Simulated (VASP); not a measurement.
Y2PbF2:

```
CELL_PARAMETERS angstrom
4.21081 0.00000 0.00000
0.00000 4.21081 0.00000
0.00000 0.00000 5.65811
ATOMIC_POSITIONS crystal
Y 0.50000 0.00000 0.50000
Y 0.00000 0.50000 0.50000
Pb 0.00000 0.00000 0.00000
F 0.50000 0.50000 0.70532
F 0.50000 0.50000 0.29468
```

The cell was built by a generator and needn't be a form met in nature.

The cell isn't the ideal one: species swapped into the BaP2Pd2 type (P4/mmm, No. 123).

- Program: VASP 6.6.1
- Task: relaxation of cell and atoms
- Functional: PBE
- Potentials or basis: VASP PAW PBE potentials, release 64 (Y_sv, Pb_d, F)
- Cutoff: 600 eV
- k mesh: 4 × 4 × 4
- Occupations: gaussian, width 0.1 eV
- Spin: no spin polarisation

At the start: pressure 4.8 GPa; volume 20.06 Å³/atom.

Where does the relaxation end?

Over 13 steps the energy falls by 175.5 meV/atom and the volume is 20.24 Å³/atom (+0.9 %); space group P4/mmm (No. 123, to 0.05 Å).

Step by step:
```tsv
step	energy change (eV)	largest force (eV/Å)	pressure (GPa)	volume (Å³)
1	0.0000	0.2796	4.77	100.32
2	-0.4315	0.0339	-1.25	109.01
3	-0.4591	0.2377	-2.80	112.17
4	-0.5857	0.9909	-1.31	108.04
5	-0.6195	1.6200	-0.04	105.29
6	-0.7176	1.2958	0.25	103.49
7	-0.8529	0.3715	2.34	97.99
8	-0.8546	0.4834	2.05	98.52
9	-0.8764	0.0476	0.25	100.69
10	-0.8767	0.0021	0.08	100.93
11	-0.8767	0.0065	0.02	100.98
12	-0.8772	0.0103	-0.03	101.08
13	-0.8775	0.0337	-0.11	101.21
```

Final structure:
```
CELL_PARAMETERS angstrom
4.65121 0.00000 0.00000
0.00000 4.65121 0.00000
0.00000 0.00000 4.67827
ATOMIC_POSITIONS crystal
Y 0.50000 0.00000 0.50000
Y 0.00000 0.50000 0.50000
Pb 0.00000 0.00000 0.00000
F 0.50000 0.50000 0.73265
F 0.50000 0.50000 0.26735
```

Caveat: the k mesh is coarse (spacing up to 0.37 Å⁻¹), so the values aren't converged.

Timing: the PBE cell relaxation behind this (5 atoms in its input) needed 17 min of wall time on one MPI rank of Intel Xeon Platinum 8488C (Sapphire Rapids). The command was `mpirun -np 1 vasp_std > vasp.out`. The host was shared with other jobs.
